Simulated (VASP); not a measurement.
Calculation: LDA (Ceperley-Alder, Perdew-Zunger), VASP's LDA PAW potentials (set 64) (plane waves; VASP).

VASP input:

**INCAR**
```
SYSTEM = MgNi3C
PREC = Accurate
ENCUT = 400
EDIFF = 1E-6
NELM = 100
ALGO = Normal
LREAL = .FALSE.
LASPH = .TRUE.
ISMEAR = 0
SIGMA = 0.2
LMAXMIX = 4
LWAVE = .FALSE.
LCHARG = .FALSE.
ISIF = 2
ISPIN = 2
LORBIT = 11
```

POSCAR:
```
MgNi3C
3.7018640
  1.0000000000   0.0000000000   0.0000000000
  0.0000000000   1.0000000000   0.0000000000
  0.0000000000   0.0000000000   1.0000000000
Mg Ni C
1 3 1
Cartesian
  0.0099410000   0.0030400000  -0.0075720000
 -0.0015400000   0.5110040000   0.4907960000
  0.4866490000  -0.0069190000   0.4970570000
  0.5027140000   0.4879630000  -0.0015500000
  0.5022360000   0.5049120000   0.5212680000
```

### KPOINTS
```
Automatic mesh
0
Gamma
9 9 9
0 0 0
```

POTCAR, in this order: Mg Ni C (LDA.64 set). Program: vasp_std. The INCAR's line for the spin-polarised start is left out here.

Output of the run:

**OSZICAR**
```
       N       E                     dE             d eps       ncg     rms          rms(c)
DAV:   1     0.202852874547E+03    0.20285E+03   -0.14282E+04 37628   0.155E+03
DAV:   2    -0.213543375584E+02   -0.22421E+03   -0.21370E+03 36750   0.319E+02
DAV:   3    -0.375039015120E+02   -0.16150E+02   -0.15569E+02 43244   0.104E+02
DAV:   4    -0.380273213169E+02   -0.52342E+00   -0.52110E+00 42103   0.182E+01
DAV:   5    -0.380405027799E+02   -0.13181E-01   -0.13168E-01 43811   0.267E+00    0.293E+01
DAV:   6    -0.380305646034E+02    0.99382E-02   -0.58820E+01 46973   0.136E+02    0.219E+01
DAV:   7    -0.328569977890E+02    0.51736E+01   -0.22117E+01 43194   0.864E+01    0.526E+00
DAV:   8    -0.329535019327E+02   -0.96504E-01   -0.15555E+00 54348   0.220E+01    0.507E+00
DAV:   9    -0.328543523383E+02    0.99150E-01   -0.70643E-01 45325   0.245E+01    0.303E+00
DAV:  10    -0.328000791039E+02    0.54273E-01   -0.11667E-01 51844   0.946E+00    0.106E+00
DAV:  11    -0.328000408982E+02    0.38206E-04   -0.44793E-02 50693   0.592E+00    0.889E-01
DAV:  12    -0.327955700964E+02    0.44708E-02   -0.12536E-02 49537   0.322E+00    0.212E-01
DAV:  13    -0.327954836361E+02    0.86460E-04   -0.15362E-03 49668   0.418E-01    0.100E-01
DAV:  14    -0.327955031685E+02   -0.19532E-04   -0.18162E-04 48354   0.183E-01    0.416E-02
DAV:  15    -0.327954922639E+02    0.10905E-04   -0.14870E-05 52552   0.603E-02    0.212E-02
DAV:  16    -0.327954911756E+02    0.10883E-05   -0.73495E-06 49073   0.329E-02    0.118E-02
DAV:  17    -0.327954910162E+02    0.15946E-06   -0.90728E-07 19874   0.181E-02
   1 F= -.32795491E+02 E0= -.32755537E+02  d E =-.799076E-01  mag=     0.0002
```

### OUTCAR
```
------------------------ aborting loop because EDIFF is reached ----------------------------------------
  FORCE on cell =-STRESS in cart. coord.  units (eV):
  Direction    XX          YY          ZZ          XY          YZ          ZX
  --------------------------------------------------------------------------------------
  Total        1.4906789      1.5887181      2.2249803      0.0404270     -0.1761866     -0.0349414
  in kB       47.0796592     50.1759997     70.2708762      1.2767933     -5.5644477     -1.1035437
  external PRESSURE =      55.8421783 kB  Pullay stress =       0.0000000 kB
  volume of cell :       50.73
      direct lattice vectors                 reciprocal lattice vectors
     3.701864000  0.000000000  0.000000000     0.270134181  0.000000000  0.000000000
     0.000000000  3.701864000  0.000000000     0.000000000  0.270134181  0.000000000
     0.000000000  0.000000000  3.701864000     0.000000000  0.000000000  0.270134181
 POSITION                                       TOTAL-FORCE (eV/Angst)
 -----------------------------------------------------------------------------------
      0.03680      0.01125      3.67383        -0.380358     -0.078578      0.062521
      3.69616      1.89167      1.81686         0.148088     -0.350206      0.035242
      1.80151      3.67625      1.84004         0.430013      0.864718     -0.129398
      1.86098      1.80637      3.69613        -0.011469      0.269695      1.434859
      1.85921      1.86912      1.92966        -0.186275     -0.705629     -1.403225
 -----------------------------------------------------------------------------------
    total drift:                                0.000578     -0.000875     -0.001434
  FREE ENERGIE OF THE ION-ELECTRON SYSTEM (eV)
  ---------------------------------------------------
  free  energy   TOTEN  =       -32.7954910162 eV

  energy  without entropy=      -32.7155833978  energy(sigma->0) =      -32.75553721

 total charge

# of ion       s       p       d       tot
------------------------------------------
    1        0.206   0.199   0.044   0.450
    2        0.508   0.660   8.511   9.679
    3        0.510   0.663   8.514   9.686
    4        0.513   0.668   8.520   9.701
    5        0.882   1.592   0.000   2.474
--------------------------------------------------
tot          2.619   3.782  25.590  31.990

 magnetization (x)

# of ion       s       p       d       tot
------------------------------------------
    1       -0.000  -0.000  -0.000  -0.000
    2        0.000   0.000   0.000   0.000
    3        0.000   0.000   0.000   0.000
    4        0.000   0.000   0.000   0.000
    5        0.000   0.000   0.000   0.000
--------------------------------------------------
tot          0.000   0.000   0.000   0.000
```
(Selected blocks of OUTCAR.)

At this cut-off the stress carries a Pulay error, which pulls relaxed volumes low. The run has a spin-polarised start.

The structure comes from a computed database's MgNi3C entry; how it stands against other phases isn't given here. The cell was scaled from that entry's and not relaxed at this level, and atoms are displaced from their ideal sites, so the pressure and forces are not those of the equilibrium crystal.
